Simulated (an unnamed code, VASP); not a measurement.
# Cross-check of Hf2Pt7O4 (t-HfO2(111) on Pt(111), periodic, layer 4.7 A thick) between VASP and the unnamed code, part 2 of 2

Aim: how closely do two programs agree when they are given the same cell, functional and k mesh? Of the first pair: The structure shown is the start of the unnamed-code relaxation below; VASP solves that cell, so the two are compared at the walk's first step.

VASP 6.6.1 and the unnamed code.

So far. Step 3 (VASP: single point, PBE, start cell, pair 1): The run ends at a pressure of -3.35 GPa, with forces up to 1.4 eV/Å.

## (4) Differences

Known differences besides the potentials themselves: the data sets hold 808 valence electrons in the unnamed code (on its default PAW (the set named soft_2) files) and 456 in VASP; the cutoff is 420 eV in the unnamed code and 520 eV in VASP (PREC = Accurate, projectors in real space). Total energies have different zeros and are not compared.

Forces on 8 of the 52 atoms, those with the largest forces and the largest differences (eV/Å; atoms numbered as in POSCAR):

| atom | unnamed code x, y, z | VASP x, y, z |
| --- | --- | --- |
| O29 | -0.027, 0.131, -1.087 | -0.004, 0.094, -0.982 |
| O37 | -0.013, 0.089, -0.970 | -0.015, 0.071, -0.854 |
| Hf45 | 0.313, -0.184, 1.250 | 0.296, -0.170, 1.379 |
| Hf47 | 0.002, -0.365, -0.811 | -0.026, -0.329, -0.975 |
| Hf48 | 0.364, -0.056, -1.271 | 0.330, -0.022, -1.397 |
| Hf49 | -0.024, -0.215, 1.240 | -0.035, -0.230, 1.344 |
| Hf50 | -0.199, -0.095, 0.815 | -0.194, -0.058, 1.001 |
| Hf51 | 0.210, 0.047, -0.467 | 0.215, 0.017, -0.647 |

The forces differ by 42 meV/Å r.m.s., which is 12.0 % of the r.m.s. force of 0.348 eV/Å (both taken over all components).

## (5) the unnamed code: relaxation, PBE

This run makes the geometry at which the two programs are then compared. The cell compared in this pair holds 752.27 Å³, against 739.68 Å³ for the pair before.

The structure compared here is the end of the unnamed-code relaxation.

This is the run of step 2 again, met here at its other cell.

## (6) VASP: single point, PBE, cell relaxed in part, pair 2

The same cell, functional, mesh and smearing now go to VASP, with its own data sets.

INCAR reads:

```
SYSTEM = Hf2Pt7O4
PREC = Accurate
ENCUT = 600
EDIFF = 1E-06
NELM = 120
ISMEAR = -1
SIGMA = 0.1
LREAL = Auto
ALGO = Normal
GGA = PE
NBANDS = 264
LASPH = .TRUE.
LORBIT = 11
LWAVE = .FALSE.
LCHARG = .FALSE.
ISIF = 2
GGA_COMPAT = .FALSE.
KPAR = 4
```

POSCAR reads:

```
Hf2Pt7O4
1.0
    7.4271900000      0.0000000000      0.0000000000
    3.7135900000      6.4321400000      0.0000000000
    0.0000000000      0.0000000000     15.7469400000
Pt O Hf
28 16 8
Direct
    0.8787500000      0.4720300000      0.9974600000
    0.8340100000      0.7143800000      0.1499600000
    0.6363000000      0.6767400000      0.2945900000
    0.8610200000      0.4950500000      0.4413900000
    0.4485100000      0.6187300000      0.0065100000
    0.4025000000      0.8639800000      0.1501500000
    0.2102400000      0.8180500000      0.2949300000
    0.4389600000      0.6475800000      0.4522900000
    0.7359300000      0.1804300000      0.0043700000
    0.6891600000      0.4278000000      0.1490300000
    0.5021100000      0.3882700000      0.3028300000
    0.7332000000      0.1960900000      0.4486600000
    0.3085700000      0.3342500000      0.0090700000
    0.2648600000      0.5710200000      0.1563300000
    0.0665800000      0.5287100000      0.2964500000
    0.3007000000      0.3541200000      0.4442400000
    0.5970600000      0.8968000000      0.0003500000
    0.5494600000      0.1418600000      0.1526900000
    0.3553300000      0.1060300000      0.2958700000
    0.5828900000      0.9229900000      0.4475900000
    0.1744700000      0.0433500000      0.9914700000
    0.1129100000      0.2904700000      0.1476900000
    0.9246500000      0.2455100000      0.2943300000
    0.1570800000      0.0624800000      0.4409800000
    0.0273100000      0.7534700000      0.0051400000
    0.9815900000      0.0025400000      0.1445600000
    0.7841900000      0.9587300000      0.2945200000
    0.0197800000      0.7727500000      0.4415000000
    0.8331200000      0.5194100000      0.5739300000
    0.3076100000      0.0477800000      0.6259200000
    0.2010600000      0.7688600000      0.6714800000
    0.0475000000      0.4451900000      0.7046900000
    0.9408100000      0.1454300000      0.7472100000
    0.9537600000      0.7676500000      0.8140900000
    0.8448600000      0.4866700000      0.8622200000
    0.2398800000      0.0872700000      0.8588300000
    0.2664600000      0.4115400000      0.5737100000
    0.8321600000      0.0719400000      0.5859600000
    0.7013700000      0.8500000000      0.6627200000
    0.6016500000      0.4194700000      0.6709400000
    0.4709200000      0.1859200000      0.7574400000
    0.5034600000      0.7474600000      0.7703900000
    0.3378700000      0.5429800000      0.8345800000
    0.7001300000      0.1538300000      0.8780700000
    0.9917400000      0.2243500000      0.6295700000
    0.0021700000      0.6933500000      0.6121200000
    0.1773300000      0.8636900000      0.7995500000
    0.1494900000      0.4095500000      0.8234800000
    0.5253300000      0.1753800000      0.6297500000
    0.5097900000      0.7249900000      0.6285300000
    0.6427600000      0.9136400000      0.8289800000
    0.6516100000      0.3961300000      0.8026700000
```

KPOINTS reads:

```
Automatic mesh
0
Gamma
3 3 1
0 0 0
```

Potentials, in the order of the species: Pt, O and Hf_pv (PBE family, release 64).

The run is started by

```
$ mpirun -np 8 vasp_std
```

Numbers of over 12 decimals in the logs are rounded to 6 here.

What it wrote:

```text
[banner, memory and clock lines left out]
running    8 mpi-ranks, on    1 nodes
[...]
[... a notice as in an earlier step ...]

 LDA part: xc-table for (Slater+PW92), standard interpolation
 POSCAR, INCAR and KPOINTS ok, starting setup
[...]
entering main loop
       N       E                     dE             d eps       ncg     rms          rms(c)
DAV:   1     0.361097144749E+04    0.36110E+04   -0.26069E+05  2640   0.189E+03
DAV:   2    -0.140762981358E+03   -0.37517E+04   -0.35790E+04  2840   0.435E+02
DAV:   3    -0.452204177360E+03   -0.31144E+03   -0.30090E+03  3416   0.105E+02
DAV:   4    -0.462276231811E+03   -0.10072E+02   -0.99591E+01  3128   0.187E+01
[...]
DAV:  29    -0.402624599315E+03    0.77185E-05   -0.56421E-05  3096   0.240E-02    0.211E-02
DAV:  30    -0.402624599015E+03    0.30045E-06   -0.17056E-05  2768   0.103E-02    0.143E-02
DAV:  31    -0.402624598702E+03    0.31242E-06   -0.29561E-06  1848   0.515E-03
   1 F= -.40262460E+03 E0= -.40189219E+03  d E =-.146482E+01
```

From OUTCAR (step 6):

```text
  Total      -41.5134187    -37.9518739     -5.0717778     -2.5123804     -0.6272037     -0.7912964
  in kB      -88.4143762    -80.8290755    -10.8017620     -5.3508131     -1.3358048     -1.6852859
  external PRESSURE =     -60.0150712 kB  Pullay stress =       0.0000000 kB

 POSITION                                       TOTAL-FORCE (eV/Angst)
 -----------------------------------------------------------------------------------
      8.27957      3.03616     15.70694         0.005542      0.002962      0.018442
      8.84727      4.59499      2.36141         0.001346     -0.005749      0.002240
      7.23906      4.35289      4.63889        -0.000577     -0.004558      0.006838
      8.23337      3.18423      6.95054         0.001809      0.003366     -0.028357
      5.62888      3.97976      0.10251         0.003576      0.000792      0.008959
      6.19791      5.55724      2.36440        -0.000560     -0.002380      0.000583
      4.59939      5.26181      4.64425         0.003855     -0.003344     -0.018540
      5.66509      4.16533      7.12218         0.011483      0.008779      0.019142
      6.13593      1.16055      0.06881         0.013565      0.002033      0.060046
      6.70720      2.75167      2.34677         0.001382     -0.002535     -0.000077
      5.17114      2.49741      4.76865         0.000262     -0.003018      0.003132
      6.17381      1.26128      7.06502        -0.001516      0.000301     -0.007643
      3.53308      2.14994      0.14282        -0.009214      0.004661      0.002204
      4.08770      3.67288      2.46172        -0.002170      0.003396      0.008121
[...]
-----------------------------------------------------------------------------------
    total drift:                               -0.006449     -0.017937     -0.011447

  FREE ENERGIE OF THE ION-ELECTRON SYSTEM (eV)
  ---------------------------------------------------
  free  energy   TOTEN  =      -402.6245987025 eV

  energy  without entropy=     -401.1597781064  energy(sigma->0) =     -401.89218840

[... 1 further part left out ...]
```

The run ends at a pressure of -6.00 GPa, with forces up to 0.18 eV/Å.

## (7) Comparison

What differs besides the data sets and the points named for the pairs above, as far as they apply: the data sets hold 808 valence electrons in the unnamed code (on its default PAW (the set named soft_2) files) and 456 in VASP; the cutoff is 420 eV in the unnamed code and 600 eV in VASP (PREC = Accurate, projectors in real space). Total energies have different zeros and are not compared.

Compared:

| quantity | unnamed code | VASP | difference |
| --- | --- | --- | --- |
| pressure (GPa) | -4.73 | -6.00 | +1.28 |

Forces on 7 of the 52 atoms, those with the largest forces and the largest differences (eV/Å; atoms numbered as in POSCAR):

| atom | unnamed code x, y, z | VASP x, y, z |
| --- | --- | --- |
| O29 | 0.001, -0.001, 0.006 | 0.013, -0.018, 0.120 |
| O35 | -0.002, 0.001, -0.006 | 0.003, -0.047, -0.104 |
| O37 | 0.004, -0.002, 0.003 | 0.025, 0.018, 0.121 |
| O44 | 0.001, 0.005, -0.013 | -0.039, 0.022, -0.170 |
| Hf47 | 0.006, -0.006, 0.007 | -0.007, -0.058, -0.109 |
| Hf50 | 0.005, 0.002, -0.005 | 0.037, 0.034, 0.143 |
| Hf51 | -0.004, 0.006, -0.006 | 0.055, 0.067, -0.075 |

The forces differ by 38 meV/Å r.m.s., where the r.m.s. force is 0.005 eV/Å in the unnamed code and 0.038 eV/Å in VASP: the atoms lie near their places of rest in the unnamed code, so a percentage would say little (all taken over all components).

## (8) What came out

```json
{
 "r.m.s. force difference (single point, PBE, start cell, pair 1)": "12 % of the r.m.s. force",
 "r.m.s. force difference (single point, PBE, cell relaxed in part, pair 2)": "38 meV/Å",
 "difference in pressure (single point, PBE, cell relaxed in part, pair 2)": "1.3 GPa"
}
```

**Reading.** The r.m.s. force difference is 12 % of the r.m.s. force (single point, PBE, start cell, pair 1), beyond the 3 % picked in this series as the mark of a large difference. The data sets hold unlike numbers of valence electrons (808 in the unnamed code and 456 in VASP), so part of the differences may come from the potentials. What causes the difference of the single point, PBE, start cell, pair 1 pair stays open here. By the marks of this series, far apart in the single point, PBE, cell relaxed in part, pair 2 pair: the r.m.s. force difference, 38 meV/Å and the difference in pressure, 1.3 GPa. What causes the difference of the single point, PBE, cell relaxed in part, pair 2 pair stays open here. Such differences can come from data sets, numerical settings and the points named under the comparisons, not from the functional's error against experiment.

[Lines on the potential files, build, host, timing and source positions are cut from VASP's logs without a mark.]

[Logs are printed without paths, hosts, clocks, repeated set-up lines and the standing remarks that a program may print on its own settings, such as how far it seeks lower states.]

[Hosts, paths, dates, database ids (printed as entryN), source tags and the programs' standing remarks are cut or masked in the printed files.]

[VASP runs that did not converge can be left out without a line of their own.]
